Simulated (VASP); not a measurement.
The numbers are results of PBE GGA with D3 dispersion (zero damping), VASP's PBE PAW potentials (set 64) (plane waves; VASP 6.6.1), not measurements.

A VASP calculation is set up with these files.

POSCAR:
```
Bi
1.0
  4.1658200000  -2.2750000000   0.0000000000
  4.1658200000   2.2750000000   0.0000000000
  2.9234170000   0.0000000000   3.7394270000
Bi
2
Cartesian
  2.6336833380   0.0000000000   0.8750259180
  8.6213736620  -0.0000000000   2.8644010820
```

### INCAR
```
SYSTEM = Bi
PREC = Accurate
ENCUT = 520
EDIFF = 1E-6
NELM = 100
ALGO = Normal
LREAL = .FALSE.
LASPH = .TRUE.
ISMEAR = 1
SIGMA = 0.1
GGA = PE
IVDW = 11
LMAXMIX = 4
LWAVE = .FALSE.
LCHARG = .FALSE.
IBRION = 2
ISIF = 3
NSW = 60
EDIFFG = -0.01
```

File KPOINTS:
```
Automatic mesh
0
Gamma
9 9 9
0 0 0
```

POTCAR, in this order: Bi_d (PBE.64 set). Program: vasp_std.

Output of the run:

**OUTCAR**
```
 ion  position               nearest neighbor table
   1  0.234  0.234  0.234-   2 3.07   2 3.07   2 3.07   2 3.53   2 3.53   2 3.53
   2  0.766  0.766  0.766-   1 3.07   1 3.07   1 3.07   1 3.53   1 3.53   1 3.53
  LATTYP: Found a trigonal (rhomboedric) cell.
 ALAT       =     4.7465441399
 COS(alpha) =     0.5405504351
 Subroutine PRICEL returns:
 Original cell was already a primitive cell.
 Subroutine GETGRP returns: Found 12 space group operations
The static configuration has the point symmetry D_3d.
The dynamic configuration has the point symmetry D_3d.
 Subroutine INISYM returns: Found 12 space group operations
 Subroutine IBZKPT returns following result:
 Found     85 irreducible k-points:

 Following reciprocal coordinates:
            Coordinates               Weight
  0.000000  0.000000  0.000000      1.000000
  0.111111 -0.000000  0.000000      6.000000
  0.222222 -0.000000  0.000000      6.000000
  0.333333  0.000000 -0.000000      6.000000
  0.444444 -0.000000  0.000000      6.000000
  0.111111  0.111111 -0.000000      6.000000
  0.222222  0.111111  0.000000     12.000000
  0.333333  0.111111  0.000000     12.000000
...
```

File OSZICAR:
```
...
DAV:   6    -0.776747658367E+01    0.21533E-02   -0.17951E-02  3948   0.154E+00    0.635E-01
DAV:   7    -0.776751089840E+01   -0.34315E-04   -0.12960E-02  3677   0.144E+00    0.110E-01
DAV:   8    -0.776769771004E+01   -0.18681E-03   -0.16764E-03  3503   0.520E-01    0.210E-02
DAV:   9    -0.776771569090E+01   -0.17981E-04   -0.69845E-05  4385   0.826E-02    0.107E-02
DAV:  10    -0.776771424976E+01    0.14411E-05   -0.69760E-06  2719   0.193E-02    0.171E-03
DAV:  11    -0.776771476548E+01   -0.51572E-06   -0.64825E-07  2068   0.883E-03
   1 F= -.83847108E+01 E0= -.83847707E+01  d E =-.838471E+01
       N       E                     dE             d eps       ncg     rms          rms(c)
DAV:   1    -0.782229172206E+01   -0.54577E-01   -0.22063E+00  3572   0.209E+01    0.118E+00
DAV:   2    -0.778374195692E+01    0.38550E-01   -0.12003E-01  3502   0.508E+00    0.500E-01
DAV:   3    -0.777568184810E+01    0.80601E-02   -0.46043E-02  4106   0.303E+00    0.699E-02
DAV:   4    -0.777567675393E+01    0.50942E-05   -0.15724E-03  3478   0.430E-01    0.305E-02
DAV:   5    -0.777567872640E+01   -0.19725E-05   -0.16837E-04  4561   0.131E-01    0.175E-02
DAV:   6    -0.777568188474E+01   -0.31583E-05   -0.18475E-05  4223   0.441E-02    0.381E-03
DAV:   7    -0.777568046391E+01    0.14208E-05   -0.77800E-07  1894   0.885E-03    0.123E-03
DAV:   8    -0.777568080872E+01   -0.34480E-06   -0.43913E-07  1630   0.112E-02
   2 F= -.83861311E+01 E0= -.83861836E+01  d E =-.142025E-02
       N       E                     dE             d eps       ncg     rms          rms(c)
DAV:   1    -0.777697568560E+01   -0.12952E-02   -0.12531E-01  3572   0.485E+00    0.285E-01
DAV:   2    -0.777469763315E+01    0.22781E-02   -0.70274E-03  3502   0.121E+00    0.120E-01
DAV:   3    -0.777423870246E+01    0.45893E-03   -0.25967E-03  4092   0.726E-01    0.163E-02
DAV:   4    -0.777424592154E+01   -0.72191E-05   -0.84154E-05  3455   0.964E-02    0.746E-03
DAV:   5    -0.777425077190E+01   -0.48504E-05   -0.94952E-06  3822   0.302E-02    0.422E-03
DAV:   6    -0.777425282563E+01   -0.20537E-05   -0.11103E-06  1636   0.132E-02    0.116E-03
DAV:   7    -0.777425325038E+01   -0.42475E-06   -0.41822E-07  1615   0.101E-02
   3 F= -.83862865E+01 E0= -.83863408E+01  d E =-.157568E-02
       N       E                     dE             d eps       ncg     rms          rms(c)
DAV:   1    -0.777750679681E+01   -0.32540E-02   -0.43382E-01  4849   0.645E+00    0.344E-01
DAV:   2    -0.777408343330E+01    0.34234E-02   -0.99559E-03  3514   0.149E+00    0.149E-01
DAV:   3    -0.777335328693E+01    0.73015E-03   -0.37771E-03  4216   0.894E-01    0.288E-02
DAV:   4    -0.777336762354E+01   -0.14337E-04   -0.22031E-04  3320   0.167E-01    0.114E-02
DAV:   5    -0.777337166821E+01   -0.40447E-05   -0.18436E-05  4732   0.541E-02    0.396E-03
DAV:   6    -0.777337226879E+01   -0.60059E-06   -0.31824E-06  2699   0.242E-02
   4 F= -.83871083E+01 E0= -.83871507E+01  d E =-.821800E-03
       N       E                     dE             d eps       ncg     rms          rms(c)
DAV:   1    -0.779387585516E+01   -0.20504E-01   -0.24345E+00  4852   0.150E+01    0.824E-01
DAV:   2    -0.777429185973E+01    0.19584E-01   -0.57112E-02  3519   0.351E+00    0.356E-01
DAV:   3    -0.777011345705E+01    0.41784E-02   -0.21133E-02  4222   0.212E+00    0.685E-02
DAV:   4    -0.777017114283E+01   -0.57686E-04   -0.12498E-03  3317   0.398E-01    0.274E-02
DAV:   5    -0.777018496899E+01   -0.13826E-04   -0.10477E-04  4731   0.124E-01    0.954E-03
DAV:   6    -0.777018766402E+01   -0.26950E-05   -0.18031E-05  3398   0.574E-02    0.438E-03
DAV:   7    -0.777018798214E+01   -0.31812E-06   -0.97910E-07  1651   0.161E-02
   5 F= -.83879865E+01 E0= -.83880022E+01  d E =-.170004E-02
       N       E                     dE             d eps       ncg     rms          rms(c)
DAV:   1    -0.777006121391E+01    0.12645E-03   -0.46229E-03  4858   0.675E-01    0.358E-02
DAV:   2    -0.777002342114E+01    0.37793E-04   -0.10621E-04  3514   0.156E-01    0.155E-02
DAV:   3    -0.777001573718E+01    0.76840E-05   -0.40488E-05  4188   0.926E-02    0.294E-03
DAV:   4    -0.777001656471E+01   -0.82753E-06   -0.20023E-06  1816   0.173E-02
   6 F= -.83879895E+01 E0= -.83880043E+01  d E =-.170303E-02
       N       E                     dE             d eps       ncg     rms          rms(c)
DAV:   1    -0.776983963568E+01    0.17610E-03   -0.18377E-02  4855   0.134E+00    0.704E-02
DAV:   2    -0.776969371767E+01    0.14592E-03   -0.41879E-04  3505   0.309E-01    0.304E-02
DAV:   3    -0.776966336376E+01    0.30354E-04   -0.15946E-04  4222   0.184E-01    0.595E-03
DAV:   4    -0.776966526397E+01   -0.19002E-05   -0.93117E-06  3296   0.343E-02    0.234E-03
DAV:   5    -0.776966598134E+01   -0.71736E-06   -0.54203E-07  1623   0.113E-02
   7 F= -.83879878E+01 E0= -.83880010E+01  d E =-.170126E-02
       N       E                     dE             d eps       ncg     rms          rms(c)
DAV:   1    -0.776981722234E+01   -0.15196E-03   -0.24058E-03  4861   0.489E-01    0.260E-02
DAV:   2    -0.776979906630E+01    0.18156E-04   -0.55582E-05  3508   0.113E-01    0.113E-02
DAV:   3    -0.776979474790E+01    0.43184E-05   -0.21257E-05  3808   0.673E-02    0.216E-03
DAV:   4    -0.776979417887E+01    0.56903E-06   -0.10578E-06  1813   0.127E-02
   8 F= -.83879902E+01 E0= -.83880040E+01  d E =-.170374E-02
       N       E                     dE             d eps       ncg     rms          rms(c)
DAV:   1    -0.777195276240E+01   -0.21580E-02   -0.76358E-02  3638   0.315E+00    0.202E-01
DAV:   2    -0.777095452986E+01    0.99823E-03   -0.33737E-03  3533   0.930E-01    0.109E-01
DAV:   3    -0.777055801059E+01    0.39652E-03   -0.15113E-03  4218   0.639E-01    0.241E-02
DAV:   4    -0.777055902382E+01   -0.10132E-05   -0.25838E-04  3500   0.225E-01    0.105E-02
DAV:   5    -0.777055515324E+01    0.38706E-05   -0.13937E-05  4968   0.640E-02    0.258E-03
DAV:   6    -0.777055547364E+01   -0.32040E-06   -0.29936E-06  2522   0.244E-02
   9 F= -.83880031E+01 E0= -.83880117E+01  d E =-.128753E-04
       N       E                     dE             d eps       ncg     rms          rms(c)
DAV:   1    -0.777050836071E+01    0.46793E-04   -0.14903E-02  3561   0.138E+00    0.897E-02
DAV:   2    -0.777031028163E+01    0.19808E-03   -0.68610E-04  3565   0.414E-01    0.484E-02
DAV:   3    -0.777023286720E+01    0.77414E-04   -0.30445E-04  4212   0.287E-01    0.108E-02
DAV:   4    -0.777023665064E+01   -0.37834E-05   -0.50932E-05  3503   0.997E-02    0.485E-03
DAV:   5    -0.777023643608E+01    0.21456E-06   -0.17116E-06  1702   0.292E-02
  10 F= -.83880167E+01 E0= -.83880275E+01  d E =-.264791E-04
       N       E                     dE             d eps       ncg     rms          rms(c)
DAV:   1    -0.777017457149E+01    0.62079E-04   -0.69899E-04  3548   0.299E-01    0.189E-02
DAV:   2    -0.777016535442E+01    0.92171E-05   -0.32032E-05  3560   0.886E-02    0.102E-02
DAV:   3    -0.777016199160E+01    0.33628E-05   -0.14594E-05  4144   0.621E-02    0.240E-03
DAV:   4    -0.777016257425E+01   -0.58265E-06   -0.20946E-06  1636   0.223E-02
  11 F= -.83880158E+01 E0= -.83880270E+01  d E =-.255447E-04
       N       E                     dE             d eps       ncg     rms          rms(c)
DAV:   1    -0.777039291783E+01   -0.23093E-03   -0.33069E-02  3517   0.183E+00    0.144E-01
DAV:   2    -0.776986762839E+01    0.52529E-03   -0.14277E-03  3512   0.687E-01    0.849E-02
DAV:   3    -0.776961000989E+01    0.25762E-03   -0.71210E-04  4253   0.494E-01    0.169E-02
DAV:   4    -0.776961917164E+01   -0.91617E-05   -0.16352E-04  3512   0.183E-01    0.756E-03
DAV:   5    -0.776961825744E+01    0.91420E-06   -0.45210E-06  3247   0.485E-02
  12 F= -.83880467E+01 E0= -.83880519E+01  d E =-.309293E-04
```

**OUTCAR**
```
------------------------ aborting loop because EDIFF is reached ----------------------------------------
 Edisp (eV)   -0.61843
  FORCE on cell =-STRESS in cart. coord.  units (eV):
  Direction    XX          YY          ZZ          XY          YZ          ZX
  --------------------------------------------------------------------------------------
  Total      -0.01415    -0.00797    -0.00866     0.00000     0.00000    -0.00205
  in kB      -0.32065    -0.18077    -0.19621     0.00000     0.00000    -0.04648
  external pressure =       -0.23 kB  Pullay stress =        0.00 kB
  volume of cell :       70.68
      direct lattice vectors                 reciprocal lattice vectors
     4.131211253 -2.282838742 -0.016267507     0.120663036 -0.219025545 -0.093161598
     4.131211253  2.282838742 -0.016267507     0.120663036  0.219025545 -0.093161598
     2.884527429  0.000000000  3.736044070     0.001050784  0.000000000  0.266851506
 POSITION                                       TOTAL-FORCE (eV/Angst)
 -----------------------------------------------------------------------------------
      2.62950      0.00000      0.87364        -0.003689      0.000000     -0.001226
      8.51745      0.00000      2.82987         0.003689      0.000000      0.001226
 -----------------------------------------------------------------------------------
    total drift:                               -0.000000     -0.000000      0.000000
  FREE ENERGIE OF THE ION-ELECTRON SYSTEM (eV)
  ---------------------------------------------------
  free  energy   TOTEN  =        -8.3880467143 eV

  energy  without entropy=       -8.3880623681  energy(sigma->0) =       -8.38805193

 reached required accuracy - stopping structural energy minimisation
```
(Selected blocks of OUTCAR.)

CONTCAR:
```
Bi
   1.00000000000000
     4.1312112528316121   -2.2828387419842988   -0.0162675069847384
     4.1312112528316121    2.2828387419842988   -0.0162675069847384
     2.8845274285254812    0.0000000000000000    3.7360440702356232
  Bi
     2
Direct
     0.2358940718466167    0.2358940718466167    0.2358940718467430
     0.7641059281533832    0.7641059281533832    0.7641059281532572
```

**OUTCAR**
```
 val. band max:        6.1033894953   @ k =  -0.4444   0.3333   0.2222

 cond. band min:       6.2332267975   @ k =   0.2222   0.2222   0.1111


 Fermi energy:         6.2257124679

 k-point     1 :       0.0000    0.0000    0.0000
  band No.  band energies     occupation
      1     -16.6340      2.00000
      2     -16.6340      2.00000
      3     -16.4891      2.00000
      4     -16.4891      2.00000
      5     -16.4768      2.00000
      6     -16.3128      2.00000
      7     -16.3036      2.00000
      8     -16.3036      2.00000
      9     -16.1828      2.00000
     10     -16.1828      2.00000
     11      -6.7486      2.00000
     12      -1.2119      2.00000
     13       4.8467      2.00000
     14       5.0577      2.00000
     15       5.0577      2.00000
     16       8.9084      0.00000
     17       9.2650      0.00000
     18       9.2650      0.00000
     19      11.8583      0.00000

 k-point     2 :       0.1111   -0.0000    0.0000
  band No.  band energies     occupation
      1     -16.6246      2.00000
      2     -16.6227      2.00000
      3     -16.4849      2.00000
      4     -16.4826      2.00000
      5     -16.4710      2.00000
      6     -16.3182      2.00000
      7     -16.3090      2.00000
      8     -16.3075      2.00000
      9     -16.1953      2.00000
     10     -16.1928      2.00000
     11      -6.6343      2.00000
     12      -1.4785      2.00000
     13       4.8978      2.00000
     14       5.0598      2.00000
     15       5.0800      2.00000
     16       8.6122      0.00000
     17       8.7787      0.00000
     18       8.9592      0.00000
     19      11.4237      0.00000

 k-point     3 :       0.2222   -0.0000    0.0000
  band No.  band energies     occupation
      1     -16.5984      2.00000
      2     -16.5902      2.00000
      3     -16.4744      2.00000
      4     -16.4643      2.00000
      5     -16.4535      2.00000
      6     -16.3357      2.00000
      7     -16.3249      2.00000
...
```

Unless said otherwise, spin-orbit coupling is left out, though it shifts the bands of the heavy elements here.

The compound is Bi in the a7 structure. This run relaxes it. Symmetry was kept, so distortions that lower it aren't found. The band edges printed are those on the 9×9×9 mesh, which misses the zone-boundary points L and T, where bismuth's electron and hole pockets lie. The gap between them is thus no real gap: bismuth is a semimetal.
